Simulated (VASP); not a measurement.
These are PBE GGA, VASP's PBE PAW potentials (set 64) (plane waves; VASP) values and carry that method's errors.

VASP input:

KPOINTS:
```
kpoints
0
gamma
1 1 1
0 0 0
```

INCAR:
```
! general
SYSTEM =In31SnP32
PREC   =Normal
ENCUT  =400   ! plane-wave cut-off (eV)
LREAL  =Auto
LASPH  =T
ISYM   =0
NELECT =258.0

! electronic loop
EDIFF  =1E-5   ! SCF stop (eV)
NELM   =100   ! most electronic steps
NELMIN =4
ALGO   =Fast
LMAXMIX=4

! smearing
ISMEAR =0
SIGMA  =0.05   ! width (eV)

! functional
GGA    =PE   ! PBE

! ions
IBRION =2
NSW    =60
ISIF   =2
EDIFFG =-0.03   ! ionic stop

! output
LWAVE  =T
LCHARG =F
```

POSCAR:
```
In31SnP32
1
   11.9995217332     0.0000000000     0.0000000000
    0.0000000000    11.9995217332    -0.0000000000
   -0.0000000000    -0.0000000000    11.9995217332
In P Sn
31 32 1
Direct
  0.5000000000   0.0000000000   0.0000000000
  0.7500000000   0.2500000000   0.0000000000
  0.7500000000   0.0000000000   0.2500000000
  0.0000000000   0.0000000000   0.0000000000
  0.2500000000   0.2500000000   0.0000000000
  0.5000000000   0.5000000000   0.0000000000
  0.7500000000   0.7500000000   0.0000000000
  0.2500000000   0.0000000000   0.2500000000
  0.5000000000   0.2500000000   0.2500000000
  0.7500000000   0.5000000000   0.2500000000
  0.5000000000   0.0000000000   0.5000000000
  0.7500000000   0.2500000000   0.5000000000
  0.7500000000   0.0000000000   0.7500000000
  0.0000000000   0.5000000000   0.0000000000
  0.2500000000   0.7500000000   0.0000000000
  0.0000000000   0.2500000000   0.2500000000
  0.2500000000   0.5000000000   0.2500000000
  0.5000000000   0.7500000000   0.2500000000
  0.0000000000   0.0000000000   0.5000000000
  0.2500000000   0.2500000000   0.5000000000
  0.7500000000   0.7500000000   0.5000000000
  0.2500000000   0.0000000000   0.7500000000
  0.5000000000   0.2500000000   0.7500000000
  0.7500000000   0.5000000000   0.7500000000
  0.0000000000   0.7500000000   0.2500000000
  0.0000000000   0.5000000000   0.5000000000
  0.2500000000   0.7500000000   0.5000000000
  0.0000000000   0.2500000000   0.7500000000
  0.2500000000   0.5000000000   0.7500000000
  0.5000000000   0.7500000000   0.7500000000
  0.0000000000   0.7500000000   0.7500000000
  0.6250000000   0.1250000000   0.1250000000
  0.8750000000   0.3750000000   0.1250000000
  0.8750000000   0.1250000000   0.3750000000
  0.1250000000   0.1250000000   0.1250000000
  0.3750000000   0.3750000000   0.1250000000
  0.6250000000   0.6250000000   0.1250000000
  0.8750000000   0.8750000000   0.1250000000
  0.3750000000   0.1250000000   0.3750000000
  0.6253970000   0.3789800000   0.3783840000
  0.8750000000   0.6250000000   0.3750000000
  0.6250000000   0.1250000000   0.6250000000
  0.8750000000   0.3750000000   0.6250000000
  0.8750000000   0.1250000000   0.8750000000
  0.1250000000   0.6250000000   0.1250000000
  0.3750000000   0.8750000000   0.1250000000
  0.1250000000   0.3750000000   0.3750000000
  0.3759010000   0.6266260000   0.3753440000
  0.6250000000   0.8750000000   0.3750000000
  0.1250000000   0.1250000000   0.6250000000
  0.3760340000   0.3789900000   0.6264110000
  0.6229730000   0.6215120000   0.6264810000
  0.8750000000   0.8750000000   0.6250000000
  0.3750000000   0.1250000000   0.8750000000
  0.6250000000   0.3750000000   0.8750000000
  0.8750000000   0.6250000000   0.8750000000
  0.1250000000   0.8750000000   0.3750000000
  0.1250000000   0.6250000000   0.6250000000
  0.3750000000   0.8750000000   0.6250000000
  0.1250000000   0.3750000000   0.8750000000
  0.3750000000   0.6250000000   0.8750000000
  0.6250000000   0.8750000000   0.8750000000
  0.1250000000   0.8750000000   0.8750000000
  0.4995470000   0.4976530000   0.5032850000
```

POTCAR, in this order: In P Sn (PBE.64 set). Program: vasp_gam.

The cell is charged, with a uniform compensating background. The supercell is sampled at Γ alone, which is coarse: total energies, pressure and levels can be off, energies of defects by several tenths of an eV.

Task: Estimate the energy per atom (σ→0).

Result: 
```
Property                        Value
---------------------  --------------
energy per atom (σ→0)  -4.076 eV/atom
```

### OSZICAR
```
...
RMM:   4    -0.260895294726E+03   -0.42814E-07   -0.28234E-07    87   0.180E-03
  13 F= -.26089529E+03 E0= -.26089529E+03  d E =-.759266E-03
       N       E                     dE             d eps       ncg     rms          rms(c)
DAV:   1    -0.260895561629E+03   -0.26695E-03   -0.40201E-02   344   0.350E-01    0.124E-01
RMM:   2    -0.260895802775E+03   -0.24115E-03   -0.30114E-03   324   0.113E-01    0.278E-02
RMM:   3    -0.260895858102E+03   -0.55327E-04   -0.63071E-04   350   0.532E-02    0.273E-02
RMM:   4    -0.260895852547E+03    0.55547E-05   -0.73842E-05   310   0.214E-02
  14 F= -.26089585E+03 E0= -.26089585E+03  d E =-.557822E-03
```

The cell is a supercell with a defect, built from InP (zinc blende): Sn_In, charge -1. The run is not spin-polarised, so no state with unpaired spins was tried.
